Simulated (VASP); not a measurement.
# CaMg2F (P6_3/mmc) in VASP: single point with PBE

Aim: the single point of CaMg2F with PBE.

All numbers are computed with VASP 6.6.1; they aren't measurements. Logs are shortened: lines on timing, memory, paths and dates and some standing lists are left out, and cuts for length are marked.

## Step 1: The cell of the first run

The structure is hexagonal, space group P6_3/mmc (No. 194). Conventional cell: a = 3.468 Å, b = 3.468 Å, c = 17.158 Å, α = 90.00°, β = 90.00°, γ = 120.00°. Around Ca (site symmetry -6m2) lie 6 Mg at 3.41 Å and 6 Ca at 3.47 Å. Mg (site symmetry 3m) has 3 F at 2.52 Å as nearest neighbours. F (site symmetry -3m) has 6 Mg at 2.52 Å as nearest neighbours.

The cell was built by a generator and needn't be a form met in nature.

## Step 2: Single point, PBE (species swapped into the LiNbS2 type (P6_3/mmc, No. 194))

INCAR

```
PREC = Accurate ; ENCUT = 520
EDIFF = 1E-7 ; ISMEAR = 0
SIGMA = 0.1 ; LREAL = F
LASPH = T ; NELM = 100
ALGO = Fast ; ISIF = 2
LWAVE = F ; LCHARG = F
GGA = PE ; NBANDS = 31
```

KPOINTS

```
regular mesh
0
Gamma
  12 12 4
```

POSCAR

```
CaMg2F
1.0
    3.4678322211      0.0000000000      0.0000000000
   -1.7339161105      3.0032307995      0.0000000000
    0.0000000000      0.0000000000     17.1583415445
Ca Mg F
2 4 2
Direct
    0.0000000000      0.0000000000      0.2500000000
    0.0000000000      0.0000000000      0.7500000000
    0.3333333333      0.6666666667      0.0889781893
    0.6666666667      0.3333333333      0.5889781893
    0.3333333333      0.6666666667      0.4110218107
    0.6666666667      0.3333333333      0.9110218107
    0.0000000000      0.0000000000      0.0000000000
    0.0000000000      0.0000000000      0.5000000000
```

Potentials or basis: VASP PAW PBE potentials, release 64 (Ca_sv, Mg, F).

Launch:

```bash
$ cat potpaw_PBE.64/Ca_sv/POTCAR potpaw_PBE.64/Mg/POTCAR potpaw_PBE.64/F/POTCAR > POTCAR
$ mpirun -np 1 vasp_std > vasp.out
```

OUTCAR:

```text
PREC = Accurate
   ENCUT = 520
   EDIFF = 1E-7
   ISMEAR = 0
   LREAL = F
   LASPH = T
   NELM = 100
   ISIF = 2
   GGA = PE

 ion  position               nearest neighbor table
   1  0.000  0.000  0.250-   3 3.41   5 3.41   3 3.41   5 3.41   3 3.41   5 3.41
   2  0.000  0.000  0.750-   4 3.41   6 3.41   4 3.41   6 3.41   4 3.41   6 3.41
   3  0.333  0.667  0.089-   7 2.52   7 2.52   7 2.52   1 3.41   1 3.41   1 3.41   6 3.65   6 3.65
                             6 3.65
   4  0.667  0.333  0.589-   8 2.52   8 2.52   8 2.52   2 3.41   2 3.41   2 3.41   5 3.65   5 3.65
                             5 3.65
   5  0.333  0.667  0.411-   8 2.52   8 2.52   8 2.52   1 3.41   1 3.41   1 3.41   4 3.65   4 3.65
                             4 3.65
   6  0.667  0.333  0.911-   7 2.52   7 2.52   7 2.52   2 3.41   2 3.41   2 3.41   3 3.65   3 3.65
                             3 3.65
   7  0.000  0.000  0.000-   3 2.52   6 2.52   3 2.52   6 2.52   6 2.52   3 2.52
   8  0.000  0.000  0.500-   4 2.52   5 2.52   5 2.52   4 2.52   4 2.52   5 2.52

  LATTYP: Found a hexagonal cell.
 ALAT       =     3.4678322211
 C/A-ratio  =     4.9478580423

  Lattice vectors:

 A1 = (   3.4678322211,   0.0000000000,   0.0000000000)
 A2 = (  -1.7339161105,   3.0032307995,   0.0000000000)
 A3 = (   0.0000000000,   0.0000000000,  17.1583415445)

Analysis of symmetry for initial positions (statically):
=====================================================================
 Subroutine PRICEL returns:
 Original cell was already a primitive cell.

 Routine SETGRP: Setting up the symmetry group for a
 hexagonal supercell.

 Subroutine GETGRP returns: Found 24 space group operations
 (whereof 12 operations were pure point group operations)
 out of a pool of 24 trial point group operations.

The static configuration has the point symmetry D_3d.
 The point group associated with its full space group is D_6h.

Analysis of symmetry for dynamics (positions and initial velocities):
=====================================================================
 Subroutine PRICEL returns:
 Original cell was already a primitive cell.

 Routine SETGRP: Setting up the symmetry group for a
 hexagonal supercell.

 Subroutine GETGRP returns: Found 24 space group operations
 (whereof 12 operations were pure point group operations)
 out of a pool of 24 trial point group operations.

The dynamic configuration has the point symmetry D_3d.
 The point group associated with its full space group is D_6h.

 Subroutine INISYM returns: Found 24 space group operations
 (whereof 12 operations are pure point group operations),
 and found     1 'primitive' translations

----------------------------------------------------------------------------------------

                                     Primitive cell

  volume of cell :     178.6990

  direct lattice vectors                    reciprocal lattice vectors
     3.467832221  0.000000000  0.000000000     0.288364585  0.166487371  0.000000000
    -1.733916111  3.003230799  0.000000000     0.000000000  0.332974742  0.000000000
     0.000000000  0.000000000 17.158341545     0.000000000  0.000000000  0.058280691

  length of vectors
     3.467832221  3.467832221 17.158341545     0.332974742  0.332974742  0.058280691

  position of ions in fractional coordinates (direct lattice)
     0.000000000  0.000000000  0.250000000
     0.000000000  0.000000000  0.750000000
     0.333333333  0.666666667  0.088978189
     0.666666667  0.333333333  0.588978189
     0.333333333  0.666666667  0.411021811
     0.666666667  0.333333333  0.911021811
     0.000000000  0.000000000  0.000000000
     0.000000000  0.000000000  0.500000000

  ion indices of the primitive-cell ions
   primitive index   ion index
                 1           1
                 2           2
                 3           3
                 4           4
                 5           5
                 6           6
                 7           7
                 8           8

----------------------------------------------------------------------------------------

 KPOINTS: regular mesh

Automatic generation of k-mesh.
 Grid dimensions read from file:
 generate k-points for:   12   12    4

 Generating k-lattice:

  Cartesian coordinates                     Fractional coordinates (reciprocal lattice)
     0.024030382  0.013873948  0.000000000     0.083333333 -0.000000000  0.000000000
     0.000000000  0.027747895  0.000000000     0.000000000  0.083333333  0.000000000
     0.000000000  0.000000000  0.014570173     0.000000000  0.000000000  0.250000000

  Length of vectors
     0.027747895  0.027747895  0.014570173

  Shift w.r.t. Gamma in fractional coordinates (k-lattice)
     0.000000000  0.000000000  0.000000000

 Subroutine IBZKPT returns following result:
 ===========================================

 Found     57 irreducible k-points:

 Following reciprocal coordinates:
            Coordinates               Weight
  0.000000  0.000000  0.000000      1.000000
  0.083333 -0.000000  0.000000      6.000000
  0.166667 -0.000000  0.000000      6.000000
  0.250000 -0.000000  0.000000      6.000000
  0.333333 -0.000000  0.000000      6.000000
  0.416667 -0.000000  0.000000      6.000000
[... 16 lines left out ...]
  0.250000 -0.000000  0.250000     12.000000
  0.333333 -0.000000  0.250000     12.000000
 [... further k-points ...]
   k-points           NKPTS =     57   k-points in BZ     NKDIM =     57   number of bands    NBANDS=     31
   number of dos      NEDOS =    301   number of ions     NIONS =      8
   total plane-waves  NPLWV = 100352
   dimension x,y,z NGX =    28 NGY =   28 NGZ =  128
   dimension x,y,z NGXF=    56 NGYF=   56 NGZF=  256
   ions per type =               2   4   2
   NGX,Y,Z   is equivalent  to a cutoff of  13.42, 13.42, 12.40 a.u.
   NGXF,Y,Z  is equivalent  to a cutoff of  26.85, 26.85, 24.80 a.u.
 SYSTEM =  unknown system
   PREC   = accura    normal or accurate (medium, high low for compatibility)
   ISTART =      0    job   : 0-new  1-cont  2-samecut
   ICHARG =      2    charge: 1-file 2-atom 10-const
   ISPIN  =      1    spin polarized calculation?
   LNONCOLLINEAR =      F non collinear calculations
   LSORBIT =      F    spin-orbit coupling
   LASPH  =      T    aspherical Exc in radial PAW
   ENCUT  =  520.0 eV  38.22 Ry    6.18 a.u.   6.45  6.45 31.90*2*pi/ulx,y,z
   NELM   =    100;   NELMIN=  2; NELMDL= -5     # of ELM steps
   EDIFF  = 0.1E-06   stopping-criterion for ELM
   LREAL  =      F    real-space projection
   EDIFFG = 0.1E-05   stopping-criterion for IOM
   NSW    =      0    number of steps for IOM
   IBRION =     -1    ionic relax: 0-MD 1-quasi-New 2-CG
   NFREE  =      0    steps in history (QN), initial steepest desc. (CG)
   ISIF   =      2    stress and relaxation
   ISYM   =      2    0-nonsym 1-usesym 2-fastsym
   POTIM  = 0.5000    time-step for ionic-motion
   TEBEG  =    0.0;   TEEND  =   0.0 temperature during run
   PSTRESS=    0.0 pullay stress
   NELECT =      42.0000    total number of electrons
   NUPDOWN=      -1.0000    fix difference up-down
   EMIN   =  10.00;   EMAX   =-10.00  energy-range for DOS
   EFERMI =   0.00;   METHOD = LEGACY
   ISMEAR =     0;   SIGMA  =   0.10  broadening in eV -4-tet -1-fermi 0-gaus
   EFERMI_NEDOS =   21; number of points for ismear=-14 and -15
   IALGO  =     68    algorithm
   IMIX   =      4    mixing-type and parameters
     AMIX     =   0.40;   BMIX     =  1.00
     AMIX_MAG =   1.60;   BMIX_MAG =  1.00
  volume/ion in A,a.u.               =      22.34       150.74
  Fermi-wavevector in a.u.,A,eV,Ry     =   1.010300  1.909191 13.887563  1.020707
  Thomas-Fermi vector in A             =   2.143281
   LORBIT       =      0    0 simple, 1 ext, 2 COOP (PROOUT), +10 PAW based schemes
   GGA     = PE    functional components
   LHFCALC =     F    Hartree Fock is set to
   AEXX    =    0.0000 exact exchange contribution
   IVDW    =     0    specifies the selected vdW correction
   LEPSILON=     F    determine dielectric tensor
   LRPA    =     F    only Hartree local field effects (RPA)
 non-spin polarized calculation
 RMM-DIIS sequential band-by-band and
 Gauss-broadening in eV      SIGMA  =   0.10
  energy-cutoff  :      520.00
  volume of cell :      178.70
 maximum number of plane-waves:      4866
 NGX is ok and might be reduce to    28
   NGX = 13   NGY = 13   NGZ = 63

 number of electron      41.9999998 magnetization

 Free energy of the ion-electron system (eV)
  ---------------------------------------------------
  ext. energy  EPLUGINS =         0.00000000
  ---------------------------------------------------
  free energy    TOTEN  =       -21.20814774 eV

  energy without entropy =      -21.18537916  energy(sigma->0) =      -21.19676345

 E-fermi :   3.1167     XC(G=0):  -8.5753

 val. band max:        3.1131180711   @ k =   0.3333  -0.0000   0.0000
 cond. band min:       3.1225658843   @ k =   0.4167  -0.0000   0.2500
 fundamental gap:      0.0094478132
 Fermi energy:         3.1167359528

 k-point     1 :       0.0000    0.0000    0.0000
  band No.  band energies     occupation
      1     -38.3005      2.00000
      2     -38.3005      2.00000
      3     -22.1736      2.00000
      4     -22.1733      2.00000
      5     -19.3083      2.00000
      6     -19.3082      2.00000
[... 23 lines left out ...]
     30       7.4110      0.00000
     31       7.4145      0.00000

 k-point     2 :       0.0833   -0.0000    0.0000
  band No.  band energies     occupation
      1     -38.2975      2.00000
      2     -38.2975      2.00000
      3     -22.1669      2.00000
      4     -22.1669      2.00000
      5     -19.3044      2.00000
      6     -19.3043      2.00000
[... 23 lines left out ...]
     30       7.2900      0.00000
     31       7.3431      0.00000

 k-point     3 :       0.1667   -0.0000    0.0000
  band No.  band energies     occupation
      1     -38.2894      2.00000
      2     -38.2894      2.00000
      3     -22.1494      2.00000
      4     -22.1493      2.00000
      5     -19.2937      2.00000
      6     -19.2936      2.00000
[... 23 lines left out ...]
     30       6.8118      0.00000
     31       7.1805      0.00000

 k-point     4 :       0.2500   -0.0000    0.0000
  band No.  band energies     occupation
      1     -38.2784      2.00000
      2     -38.2783      2.00000
      3     -22.1252      2.00000
      4     -22.1251      2.00000
      5     -19.3541      2.00000
      6     -19.3541      2.00000
[... 23 lines left out ...]
     30       6.9550      0.00000
     31       6.9786      0.00000

 k-point     5 :       0.3333   -0.0000    0.0000
  band No.  band energies     occupation
      1     -38.2672      2.00000
      2     -38.2672      2.00000
      3     -22.1008      2.00000
      4     -22.1005      2.00000
      5     -19.4427      2.00000
      6     -19.4427      2.00000
[... 23 lines left out ...]
     30       6.7879      0.00000
     31       7.4830      0.00000
[... 542 lines left out ...]
     30       6.7150      0.00000
     31       7.3516      0.00000

 k-point    22 :       0.1667   -0.0000    0.2500
  band No.  band energies     occupation
      1     -38.2894      2.00000
      2     -38.2894      2.00000
      3     -22.1494      2.00000
      4     -22.1493      2.00000
      5     -19.2937      2.00000
      6     -19.2936      2.00000
[... 23 lines left out ...]
     30       6.5158      0.00000
     31       7.1886      0.00000

 k-point    23 :       0.2500   -0.0000    0.2500
  band No.  band energies     occupation
      1     -38.2784      2.00000
      2     -38.2783      2.00000
      3     -22.1252      2.00000
      4     -22.1251      2.00000
      5     -19.3541      2.00000
      6     -19.3541      2.00000
[... 23 lines left out ...]
     30       6.9245      0.00000
     31       6.9822      0.00000

 k-point    24 :       0.3333   -0.0000    0.2500
  band No.  band energies     occupation
      1     -38.2672      2.00000
      2     -38.2672      2.00000
      3     -22.1007      2.00000
      4     -22.1006      2.00000
      5     -19.4427      2.00000
      6     -19.4427      2.00000
[... 23 lines left out ...]
     30       6.7875      0.00000
     31       7.4142      0.00000

 [... further k-points ...]

------------------------ aborting loop because EDIFF is reached ----------------------------------------

  FORCE on cell =-STRESS in cart. coord.  units (eV):
  Direction    XX          YY          ZZ          XY          YZ          ZX
  --------------------------------------------------------------------------------------
  -------------------------------------------------------------------------------------
  Total       -0.1575637     -0.1575637     -0.1198833     -0.0000000     -0.0000000     -0.0000000
  in kB       -1.4126824     -1.4126824     -1.0748482     -0.0000000     -0.0000000     -0.0000000
  external PRESSURE =      -1.3000710 kB  Pullay stress =       0.0000000 kB

 VOLUME and BASIS-vectors are now :
 -----------------------------------------------------------------------------
  energy-cutoff  :      520.00
  volume of cell :      178.70
      direct lattice vectors                 reciprocal lattice vectors
     3.467832221  0.000000000  0.000000000     0.288364585  0.166487371  0.000000000
    -1.733916111  3.003230799  0.000000000     0.000000000  0.332974742  0.000000000
     0.000000000  0.000000000 17.158341545     0.000000000  0.000000000  0.058280691

 POSITION                                       TOTAL-FORCE (eV/Angst)
 -----------------------------------------------------------------------------------
      0.00000      0.00000      4.28959        -0.000000      0.000000     -0.000000
      0.00000      0.00000     12.86876         0.000000     -0.000000      0.000000
     -0.00000      2.00215      1.52672        -0.000000      0.000000     -0.006483
      1.73392      1.00108     10.10589         0.000000      0.000000     -0.006483
     -0.00000      2.00215      7.05245        -0.000000     -0.000000      0.006483
      1.73392      1.00108     15.63162         0.000000     -0.000000      0.006483
      0.00000      0.00000      0.00000        -0.000000      0.000000      0.000000
      0.00000      0.00000      8.57917        -0.000000      0.000000      0.000000
 -----------------------------------------------------------------------------------
    total drift:                               -0.000000      0.000000      0.000000

  FREE ENERGIE OF THE ION-ELECTRON SYSTEM (eV)
  ---------------------------------------------------
  free  energy   TOTEN  =       -21.2081477394 eV

  energy  without entropy=      -21.1853791572  energy(sigma->0) =      -21.19676345
```

Run time: 18 min. Hardware: 1 thread of Intel Xeon Platinum 8559C (Emerald Rapids), shared host; peak memory 0.5 GiB.

What came out:

* Free energy: -21.2081 eV
* Pressure: -0.1 GPa
* Largest force: 0.006 eV/Å
* Band gap on the k mesh: none (metal or under the smearing width)

Forces in eV/Å, atoms in the order of the input:
```
Ca   0.000  0.000  0.000
Ca   0.000  0.000  0.000
Mg   0.000  0.000 -0.006
Mg   0.000  0.000 -0.006
Mg   0.000  0.000  0.006
Mg   0.000  0.000  0.006
F    0.000  0.000  0.000
F    0.000  0.000  0.000
```
